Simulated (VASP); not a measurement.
Data:

```yaml
crystal:
  lattice:
    - [0.00000, 2.37904, 2.35548]
    - [2.35548, 0.00000, 2.35548]
    - [2.35548, 2.37904, 0.00000]
  atoms:
    - { symbol: Zr, position: [0.00000, 0.00000, 0.00000] }
    - { symbol: C, position: [0.50000, 0.50000, 0.50000] }
```

These are PBE GGA, VASP's PBE PAW potentials (set 64) (plane waves; VASP) values and carry that method's errors. Settings: 600 eV cut-off, 12×12×12 Γ-centred mesh, first-order Methfessel-Paxton smearing of 0.10 eV, potentials Zr_sv C.

Problem. Give the stress tensor in GPa (positive for a compressed cell).

Solution. 
```
-1.12   0.00   0.00
 0.00  -4.38   0.00
 0.00   0.00  -1.12
```
The pressure is its mean diagonal, -2.20 GPa.

The compound is ZrC in the rock salt structure. This cell was strained or had an atom moved on purpose.
